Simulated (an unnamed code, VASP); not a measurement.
# AlAs: VASP beside the unnamed code

Aim: how closely do two programs agree when they are given the same cell, functional and k mesh? The structure shown is the end of the unnamed-code relaxation below.

Method: plane waves, with VASP 6.6.1 beside it; PBEsol, in the unnamed code.

### 1. The starting structure

Symmetry: F-43m, No. 216, cubic system. Conventional cell: a = 5.674 Å, b = 5.674 Å, c = 5.674 Å, α = 90.00°, β = 90.00°, γ = 90.00°. Nearest to As lie 4 Al at 2.46 Å. Nearest to Al lie 4 As at 2.46 Å. Farther neighbours are not listed.

### 2. The unnamed code: relaxation, PBEsol

The unnamed code runs on its PAW soft_1 files.

This run makes the geometry at which the two programs are then compared.

The input, input.yaml:

```yaml
crystal:
  lattice:
    - [4.012454, 0.0, 0.0]
    - [0.0, 4.012454, 0.0]
    - [0.0, 0.0, 5.674467]
  atoms:
    - { symbol: As, position: [0.5, 0.0, 0.75] }
    - { symbol: As, position: [0.0, 0.5, 0.25] }
    - { symbol: Al, position: [0.0, 0.0, 0.0] }
    - { symbol: Al, position: [0.5, 0.5, 0.5] }
kpoints:
  mp_grid: { grid: [7, 7, 5] }
scf:
  occupations: { method: fermi_dirac, width: 0.02 }
hamiltonian:
  xc: pbesol
  pseudopotentials: { kind: paw, paw: { folder: soft_1 }, xc_functional: pbe }
basis:
  ecutwfc: 600
output:
  forces: true
  stress: true
relax:
  f_tol: 0.005
  max_steps: 70
  cell: { stress_tol: 0.02, p_target: 0, fix: [c, alpha, beta, gamma] }
```

Launch:

```sh
$ dft run input.yaml --threads 4 --pin off --max-ram 10240MiB --backend cpu --events-out ev --progress --plain --runs-dir out
```

Numbers of over 12 decimals in the logs are rounded to 6 here.

Log:

```text
Engine: dft, aarch64-unknown-linux-gnu
Pseudopotentials: kind: paw
Pseudopotential: As, paw, valence charge 15, recommended cutoff 420 eV (normal), soft_1/As.paw
Pseudopotential: Al, paw, valence charge 3, recommended cutoff 420 eV (normal), soft_1/Al.paw
Functional definition: PBEsol
  exchange = pbesol_x
  correlation = pbesol_c
Crystal: 4 atoms, lattice volume = 91.358 Å³
Basis set: ecut = 600 eV, 2995 PW (Γ), exchange–correlation on 72×72×96 points (8 copies of the dense FFT grid, shifted against one another)
Bands: 22, of which v1, the nominal top of the filled ones, is band 18 counted from 1 (17 counted from 0)
Symmetry: 16 space group operations
Space group: F-43m (ITA 216), of the structure as read, at distance tolerance 4.5e-5 Å
k-points: 30 of 245 (time reversal used)
Non-local potential: As, projectors of the file, l = 0: 2, l = 1: 2, l = 2: 3, l = 3: 1
Non-local potential: Al, projectors of the file, l = 0: 2, l = 1: 2, l = 2: 1
PAW form: soft (Blöchl's): semilocal exchange-correlation on the pseudo side does not see the compensation charge
PAW frozen core: As, regenerated for the run's functional, and the local potential with it (the file was generated under x = pbe(κ = 0.804, μ = 0.219515), c = pbe(β = 0.066725))
PAW frozen core: Al, regenerated for the run's functional, and the local potential with it (the file was generated under x = pbe(κ = 0.804, μ = 0.219515), c = pbe(β = 0.066725))
PAW one-centre angular grid: As, 590 points (default); XC on 64 Gauss nodes
PAW one-centre angular grid: Al, 110 points (default); XC on 64 Gauss nodes
Initial density: superposition of atomic densities (chi_scale 0.1, normalization cell, long waves kept (reshape's long-wave potential 0.00 eV rms))
Initial wavefunctions: pseudopotential atomic-orbital guess
Functional: x = pbesol(κ = 0.804, μ = 0.123457), c = pbesol(β = 0.046)
SCF iter   1: F=—  HF=-10677.261869 eV  |F-HF|=—  |Δ(HF+E_count)|=         —  Δρ=3.62e-2  dr2=1.34e0  ethr=3.10e-3  ⟨swp⟩=6.7  Hψ=3272  notcnv=0
preconditioner: auto → Resta (q_TF=auto, 2.336 Å⁻¹)  ε∞=4.3  [insulator: Δε(μ)=1.781 eV  Ē_g=8.579 eV  σ=0.020 eV  W_gap=1.00  n_scr=20 (ndim 8)  ℏωp=15.5 eV  f_vac=0.000  D(μ)=0.00/eV (n_scr^D=0)  ε∞_Penn≈4.3]
SCF iter   2: F=—  HF=-10677.014200 eV  |F-HF|=—  |Δ(HF+E_count)|=   2.48e-1  Δρ=2.11e-2  dr2=4.30e-1  ethr=3.10e-3  ⟨swp⟩=1.2  Hψ=909  notcnv=0
SCF iter   3: F=—  HF=-10676.906872 eV  |F-HF|=—  |Δ(HF+E_count)|=   1.07e-1  Δρ=2.65e-3  dr2=7.95e-3  ethr=1.19e-3  ⟨swp⟩=3.0  Hψ=1320  notcnv=0
SCF iter   4: F=—  HF=-10676.899914 eV  |F-HF|=—  |Δ(HF+E_count)|=   6.96e-3  Δρ=1.53e-3  dr2=2.21e-3  ethr=2.21e-5  ⟨swp⟩=2.8  Hψ=1365  notcnv=0
SCF iter   5: F=—  HF=-10676.901169 eV  |F-HF|=—  |Δ(HF+E_count)|=   1.26e-3  Δρ=3.01e-4  dr2=1.25e-4  ethr=6.15e-6  ⟨swp⟩=2.0  Hψ=955  notcnv=0
SCF iter   6: F=—  HF=-10676.901281 eV  |F-HF|=—  |Δ(HF+E_count)|=   1.11e-4  Δρ=6.25e-5  dr2=3.20e-6  ethr=3.48e-7  ⟨swp⟩=2.0  Hψ=1200  notcnv=0
SCF iter   7: F=—  HF=-10676.901278 eV  |F-HF|=—  |Δ(HF+E_count)|=   2.90e-6  Δρ=6.10e-6  dr2=3.79e-8  ethr=2.78e-10  ⟨swp⟩=3.0  Hψ=2760  notcnv=0
SCF iter   8: F=-10676.901278 eV  HF=-10676.901278 eV  |F-HF|=2.43e-9  |Δ(HF+E_count)|=   3.69e-8  Δρ=1.50e-6  dr2=3.76e-9  ethr=1.05e-10  ⟨swp⟩=1.7  Hψ=2130  notcnv=0
SCF 1 converged in 8 iterations: F = -10676.901278 eV  dr2 = 3.76e-9
  greatest PAW one-centre occupation: 0.999 electrons in one spin orbital (limit 2), on the As atom at site 1 (counted from 0), in its partial waves of l = 2
relax step   1: F+E_penalty+E_count = -10676.90127775 eV  Δ(F+E_penalty+E_count) = +0.000e0 eV  max|allowed force component| = 2.770e-17 eV/Å  Δτ_max = 0.0000 Å  P = +0.002 GPa  Ω = 91.358 Å³  fix = [c, alpha, beta, gamma]  reactions: c -0.034 GPa  (8 SCF iters, dr2 threshold 1.00e-7 eV, accepted)
Initial density: handed on by an earlier stage of this run
Initial wavefunctions: pseudopotential atomic-orbital guess (no wavefunctions were taken with the density)
iter 1 solved again at ethr=5.59e-8 eV; its pass at ethr=3.10e-3 eV (dr2=2.01e-5 eV) is discarded
SCF iter   1: F=—  HF=-10676.901281 eV  |F-HF|=—  |Δ(HF+E_count)|=         —  Δρ=1.48e-6  dr2=3.67e-9  ethr=5.59e-8  ⟨swp⟩=3.0  Hψ=5003  notcnv=0
eigensolver tolerance schedule: the retry pair's looser diagonalisation over-reported the residual by 5480.62 of it (diagonalisation noise at 0.11 of the residual, at the tolerance the schedule requests for it); recorded, not acted on — ethr = c·dr2/N_el stays at c = 1.0e-1
preconditioner: auto → Resta (q_TF=auto, 2.336 Å⁻¹)  ε∞=4.5  [insulator: Δε(μ)=1.343 eV  Ē_g=8.347 eV  σ=0.020 eV  W_gap=1.00  n_scr=20 (ndim 8)  ℏωp=15.5 eV  f_vac=0.002  D(μ)=0.00/eV (n_scr^D=0)  ε∞_Penn≈4.5]
SCF iter   2: F=—  HF=-10676.901278 eV  |F-HF|=—  |Δ(HF+E_count)|=   3.61e-6  Δρ=1.10e-6  dr2=2.05e-9  ethr=1.02e-11  ⟨swp⟩=2.6  Hψ=1252  notcnv=0
SCF iter   3: F=—  HF=-10676.901278 eV  |F-HF|=—  |Δ(HF+E_count)|=   1.57e-9  Δρ=4.35e-7  dr2=3.44e-10  ethr=5.68e-12  ⟨swp⟩=2.1  Hψ=782  notcnv=0
SCF iter   4: F=—  HF=-10676.901278 eV  |F-HF|=—  |Δ(HF+E_count)|=  2.58e-10  Δρ=9.41e-8  dr2=5.00e-12  ethr=1.00e-12  ⟨swp⟩=4.2  Hψ=3081  notcnv=0
SCF iter   5: F=-10676.901278 eV  HF=-10676.901278 eV  |F-HF|=0.00e0  |Δ(HF+E_count)|=  3.64e-12  Δρ=3.56e-8  dr2=6.81e-13  ethr=1.00e-12  ⟨swp⟩=5.0  Hψ=2622  notcnv=0
SCF 2 converged in 5 iterations: F = -10676.901278 eV  dr2 = 6.81e-13
relax step   2: F+E_penalty+E_count = -10676.90127775 eV  Δ(F+E_penalty+E_count) = -7.421e-10 eV  max|allowed force component| = 3.551e-17 eV/Å  Δτ_max = 0.0000 Å  P = +0.002 GPa  Ω = 91.358 Å³  fix = [c, alpha, beta, gamma]  reactions: c -0.034 GPa  stress off target by 1.94e-2 GPa on what of the cell is left free  SCF on the basis re-selected at this cell (its energy is not comparable with the rows above)  (5 SCF iters)
basis re-selected at this cell: Δ(F+E_penalty+E_count) = -7.421e-10 eV, ΔP = +0.000 GPa vs the last step (what re-selecting the basis moved, of the pressure what is left beyond the Pulay correction that the steps carried, after the strain that the cell walked since its last selection, with what the two solves' SCF thresholds leave and, on support functions, any second-order correction that the steps lacked; it is no  [...]
SCF converged after 5 iterations
Free energy (F): -10676.901278 eV
Harris-Foulkes:  -10676.901278 eV  (|F-HF|=0.00e0)
Internal energy: -10676.901278 eV  (E = F + TS)
E sigma→0 (E₀):  -10676.901278 eV
Fermi energy:    6.622692 eV
--- Per-component energies (eV) ---
  E_band       = -548.984852
  E_kinetic    = 241.261669
  E_local      = -4773.852173  (includes V_loc(G=0)·N_el)
  E_nonlocal   = -763.447805
  E_hartree    = 2593.735846
  E_xc         = -214.644951
  E_vxc        = -206.057083  (∫ρ·V_xc dr)
  E_paw        = -4856.268064  (= ΣΔE_a)
  E_vpaw       = -234.361158  (= ΣTr[D̂ρ^β])
  E_aug_tail   = 0.000030  (compensation charges beyond the density's cutoff)
  E_ewald      = -2905.656969
  E_core_change = 1.971139  (= ΣΔE_core)
  E_smearing   = -0.000000  (= −TS)
  E_closure    = -0.000000  (closes the sum)
  Σ components = -10676.901278   (vs F -10676.901278, Δ=0.00e0)
--- Forces (eV/Å), atoms counted from 1 ---
  atom   1  As    -0.00000000     0.00000000    -0.00000000
  atom   2  As    -0.00000000     0.00000000     0.00000000
  atom   3  Al    -0.00000000     0.00000000    -0.00000000
  atom   4  Al    -0.00000000     0.00000000    -0.00000000
  max |Σ_I F_I| component: 7.31e-17 eV/Å
--- Stress (GPa, compression-positive) ---
        0.019357       0.000000      -0.000000
        0.000000       0.019357       0.000000
       -0.000000       0.000000      -0.033511
  P = ⅓ Tr σ = 0.0017 GPa (0.017 kbar)
--- Relaxed structure (1 steps of the walk, 1 accepted, 1 SCFs on fresh bases) ---
  F+E_penalty+E_count = -10676.90127775 eV   max|allowed force component| = 3.551e-17 eV/Å   (the final SCF, on the basis selected at the relaxed cell)
  cell:  # Å, volume = 91.3577 Å³
    - [4.012454, 0.0, 0.0]
    - [0.0, 4.012454, 0.0]
    - [0.0, 0.0, 5.674467]
  atoms:
    - { symbol: As, position: [0.500000, 0.0, 0.75] }
    - { symbol: As, position: [0.0, 0.500000, 0.250000] }
    - { symbol: Al, position: [0.0, 0.0, 0.0] }
    - { symbol: Al, position: [0.500000, 0.500000, 0.500000] }
```

Together with a second run for the bands (not shown), it took 13 s on 4 threads of Arm Neoverse V1, shared host.

### 3. VASP: single point, PBEsol, pair 1

The same cell, functional, mesh and smearing now go to VASP, with its own data sets.

Lines of VASP's logs that name or quote its potential files are left out.

The input, INCAR:

```
SYSTEM = AlAs
PREC = Accurate
ENCUT = 500
EDIFF = 1E-06
NELM = 120
ISMEAR = -1
SIGMA = 0.02
LREAL = .FALSE.
ALGO = Normal
GGA = PS
NBANDS = 14
LORBIT = 11
LWAVE = .FALSE.
LCHARG = .FALSE.
ISIF = 2
LASPH = .TRUE.
GGA_COMPAT = .FALSE.
EFERMI = MIDGAP
KPAR = 2
```

The input, POSCAR:

```
AlAs
1.0
    4.0124540000      0.0000000000      0.0000000000
    0.0000000000      4.0124540000      0.0000000000
    0.0000000000      0.0000000000      5.6744670000
As Al
2 2
Direct
    0.5000000000      0.0000000000      0.7500000000
    0.0000000000      0.5000000000      0.2500000000
    0.0000000000      0.0000000000      0.0000000000
    0.5000000000      0.5000000000      0.5000000000
```

The input, KPOINTS:

```
Automatic mesh
0
Gamma
7 7 5
0 0 0
```

The projector-augmented-wave data sets are As and Al (PBE family, release 64).

Launch:

```sh
$ mpirun -np 2 vasp_std
```

Log:

```text
[banner, memory and clock lines left out]
running    2 mpi-ranks, on    1 nodes
 distrk:  each k-point on    1 cores,    2 groups
 distr:  one band on    1 cores,    1 groups

 POSCAR found type information on POSCAR AsAl
 POSCAR found :  2 types and       4 ions
|                                                                             |
|               ----> ADVICE to this user running VASP <----                  |
|                                                                             |
|     You enforced a specific xc type in the INCAR file but a different       |
|     [... a line on the potential file left out ...]
|     I HOPE YOU KNOW WHAT YOU ARE DOING!                                     |
|                                                                             |

 LDA part: xc-table for (Slater+PW92), standard interpolation
 POSCAR, INCAR and KPOINTS ok, starting setup
 FFT: planning ... GRIDC
 FFT: planning ... GRID_SOFT
 FFT: planning ... GRID
 WAVECAR not read
 entering main loop
       N       E                     dE             d eps       ncg     rms          rms(c)
DAV:   1     0.400585725138E+02    0.40059E+02   -0.55655E+03   840   0.864E+02
DAV:   2    -0.172726736669E+02   -0.57331E+02   -0.51506E+02  1148   0.132E+02
DAV:   3    -0.206212510104E+02   -0.33486E+01   -0.33299E+01  1098   0.335E+01
DAV:   4    -0.206611316203E+02   -0.39881E-01   -0.39871E-01   996   0.446E+00
DAV:   5    -0.206619186417E+02   -0.78702E-03   -0.78698E-03  1206   0.642E-01    0.460E+00
DAV:   6    -0.202261805224E+02    0.43574E+00   -0.51701E-01   966   0.332E+00    0.261E+00
DAV:   7    -0.201330599313E+02    0.93121E-01   -0.27235E-01  1020   0.242E+00    0.858E-01
DAV:   8    -0.201295275201E+02    0.35324E-02   -0.14675E-02   930   0.694E-01    0.134E-01
DAV:   9    -0.201296525897E+02   -0.12507E-03   -0.58357E-04  1062   0.158E-01    0.599E-02
DAV:  10    -0.201297274194E+02   -0.74830E-04   -0.99369E-05   978   0.624E-02    0.925E-03
DAV:  11    -0.201297272260E+02    0.19342E-06   -0.10437E-05  1058   0.175E-02    0.773E-03
DAV:  12    -0.201297265782E+02    0.64776E-06   -0.23854E-06   838   0.814E-03
   1 F= -.20129727E+02 E0= -.20129727E+02  d E =-.899935E-16
```

Hardware: 2 MPI ranks of Intel Xeon 6975P-C (Granite Rapids), shared host.

From OUTCAR (step 3):

```text
ion  position               nearest neighbor table
   1  0.500  0.000  0.750-   3 2.46   4 2.46   4 2.46   3 2.46
   2  0.000  0.500  0.250-   3 2.46   4 2.46   3 2.46   4 2.46
   3  0.000  0.000  0.000-   1 2.46   2 2.46   2 2.46   1 2.46
   4  0.500  0.500  0.500-   1 2.46   2 2.46   1 2.46   2 2.46

  LATTYP: Found a simple tetragonal cell.
 ALAT       =     4.0124540000
 C/A-ratio  =     1.4142135960

 Subroutine GETGRP returns: Found  8 space group operations
 (whereof  8 operations were pure point group operations)

The static configuration has the point symmetry D_2d.

 Found     30 irreducible k-points:

   k-points           NKPTS =     30   k-points in BZ     NKDIM =     30   number of bands    NBANDS=     14

   dimension x,y,z NGX =    30 NGY =   30 NGZ =   42
   dimension x,y,z NGXF=    60 NGYF=   60 NGZF=   84

   ENCUT  =  500.0 eV  36.75 Ry    6.06 a.u.   7.32  7.32 10.35*2*pi/ulx,y,z

   NELECT =      16.0000    total number of electrons

 k-points in reciprocal lattice and weights: Automatic mesh
   0.00000000  0.00000000  0.00000000       0.004
   0.14285714  0.00000000  0.00000000       0.016
   0.28571429  0.00000000  0.00000000       0.016
   0.42857143  0.00000000  0.00000000       0.016
   0.14285714  0.14285714  0.00000000       0.016
   0.28571429  0.14285714  0.00000000       0.033
   0.42857143  0.14285714  0.00000000       0.033
   0.28571429  0.28571429  0.00000000       0.016
   0.42857143  0.28571429  0.00000000       0.033
[...]
0.42857143  0.28571429  0.40000000       0.065
   0.42857143  0.42857143  0.40000000       0.033

 average (electrostatic) potential at core
       1 -49.4802       2 -49.4802       3 -76.0141       4 -76.0141

 E-fermi :   4.4065

 k-point     1 :       0.0000    0.0000    0.0000
  band No.  band energies     occupation
    ...
      4       1.5706      2.00000
      5       1.5706      2.00000
      6       3.7405      2.00000
      7       3.7407      2.00000
      8       3.7407      2.00000
      9       5.0723      0.00000
     10       5.6641      0.00000
     11       5.9575      0.00000
     12       7.9915      0.00000
     13       7.9915      0.00000
    ...

 k-point     2 :       0.1429    0.0000    0.0000
  band No.  band energies     occupation
    ...
      4       0.8990      2.00000
      5       1.6952      2.00000
      6       2.5196      2.00000
      7       3.3579      2.00000
      8       3.6982      2.00000
      9       5.4990      0.00000
     10       6.5463      0.00000
     11       6.9162      0.00000
     12       7.9721      0.00000
     13       8.1206      0.00000
    ...

 k-point     3 :       0.2857    0.0000    0.0000
  band No.  band energies     occupation
    ...
      4       0.2226      2.00000
      5       0.8953      2.00000
      6       2.0493      2.00000
      7       2.4170      2.00000
      8       3.5130      2.00000
      9       6.0329      0.00000
     10       7.2280      0.00000
     11       8.2277      0.00000
     12       8.5022      0.00000
     13       9.2580      0.00000
    ...

  Total        0.1704642      0.1704642      0.1399162      0.0000000      0.0000000     -0.0000000
  in kB        2.9894998      2.9894998      2.4537671      0.0000000      0.0000000     -0.0000000
  external PRESSURE =       2.8109222 kB  Pullay stress =       0.0000000 kB

  energy-cutoff  :      500.00
  volume of cell :       91.36
      direct lattice vectors                 reciprocal lattice vectors
     4.012454000  0.000000000  0.000000000     0.249224041  0.000000000  0.000000000
     0.000000000  4.012454000  0.000000000     0.000000000  0.249224041  0.000000000
     0.000000000  0.000000000  5.674467000     0.000000000  0.000000000  0.176228005

 POSITION                                       TOTAL-FORCE (eV/Angst)
 -----------------------------------------------------------------------------------
      2.00623      0.00000      4.25585         0.000000     -0.000000     -0.000000
      0.00000      2.00623      1.41862        -0.000000     -0.000000      0.000000
      0.00000      0.00000      0.00000         0.000000      0.000000     -0.000000
      2.00623      2.00623      2.83723        -0.000000      0.000000     -0.000000
 -----------------------------------------------------------------------------------
    total drift:                                0.000000     -0.000000      0.000000

  FREE ENERGIE OF THE ION-ELECTRON SYSTEM (eV)
  ---------------------------------------------------
  free  energy   TOTEN  =       -20.1297265782 eV

  energy  without entropy=      -20.1297265782  energy(sigma->0) =      -20.12972658

 total charge
# of ion       s       p       d       tot
------------------------------------------
    1        1.197   1.677   0.024   2.898
    2        1.197   1.677   0.024   2.898
    3        0.403   0.365   0.000   0.768
    4        0.403   0.365   0.000   0.768
--------------------------------------------------
tot          3.200   4.084   0.048   7.332

[... 3 further parts left out ...]
```

The run ends at a pressure of 0.28 GPa.

### 4. Side by side

Known differences besides the potentials themselves: the data sets hold 36 valence electrons in the unnamed code (on its PAW soft_1 files) and 16 in VASP; the cutoff is 600 eV in the unnamed code and 500 eV in VASP; the unnamed code makes its cores anew for this functional, VASP keeps those of its PBE data sets; the unnamed code's pressure holds a Pulay correction, VASP's none. Total energies have different zeros and are not compared.

Both answers:

```
              quantity  unnamed  VASP  difference
        pressure (GPa)    0.00   0.28       -0.28
gap on the k mesh (eV)   1.343  1.332      +0.012
```

A gap on the mesh is an upper bound, since the band edges may lie between its points.

### 5. The unnamed code: relaxation, PBEsol

This run makes the geometry at which the two programs are then compared. The cell compared in this pair holds 91.06 Å³, against 91.36 Å³ for the pair before.

The structure compared here is the end of the unnamed-code relaxation.

input.yaml: that of step 2 with these lines changed.

```diff
@@ -2,5 +2,5 @@
   lattice:
-    - [4.012454, 0.0, 0.0]
-    - [0.0, 4.012454, 0.0]
-    - [0.0, 0.0, 5.674467]
+    - [4.022485135, 0.0, 0.0]
+    - [0.0, 4.022485135, 0.0]
+    - [0.0, 0.0, 5.61772233]
   atoms:
```

Launch:

```sh
$ dft run input.yaml --threads 4 --pin off --max-ram 10240MiB --backend cpu --events-out ev --progress --plain --runs-dir out
```

Log:

```text
[...]
Crystal: 4 atoms, lattice volume = 90.897 Å³
Basis set: ecut = 600 eV, 2995 PW (Γ), exchange–correlation on 72×72×90 points (8 copies of the dense FFT grid, shifted against one another)
Bands: 22, of which v1, the nominal top of the filled ones, is band 18 counted from 1 (17 counted from 0)
Symmetry: 16 space group operations
[...]
k-points: 30 of 245 (time reversal used)
[...]
P = ⅓ Tr σ = 0.2309 GPa (2.309 kbar)
--- Relaxed structure (2 steps of the walk, 2 accepted, 1 SCFs on fresh bases) ---
[...]
cell:  # Å, volume = 91.0634 Å³
    - [4.026167, 0, 0]
    - [0, 4.026167, 0]
    - [0, 0, 5.61772233]
  atoms:
    - { symbol: As, position: [0.500000, 0, 0.750000] }
    - { symbol: As, position: [0, 0.500000, 0.250000] }
    - { symbol: Al, position: [0, 0, 0] }
    - { symbol: Al, position: [0.500000, 0.500000, 0.500000] }
[key lines of the parts left out:]
SCF converged after 5 iterations
Free energy (F): -10676.899528 eV
Fermi energy:    6.643174 eV
```

Together with a second run for the bands (not shown), it took 14 s on 4 threads of Arm Neoverse V1, shared host.

[end of part 1 of 2]

[Lines on the potential files, build, host, timing and source positions are cut from VASP's logs without a mark.]

[Logs are printed without paths, hosts, clocks, repeated set-up lines and the standing remarks that a program may print on its own settings, such as how far it seeks lower states.]

[Hosts, paths, dates, database ids (printed as entryN), source tags and the programs' standing remarks are cut or masked in the printed files.]

[VASP runs that did not converge can be left out without a line of their own.]
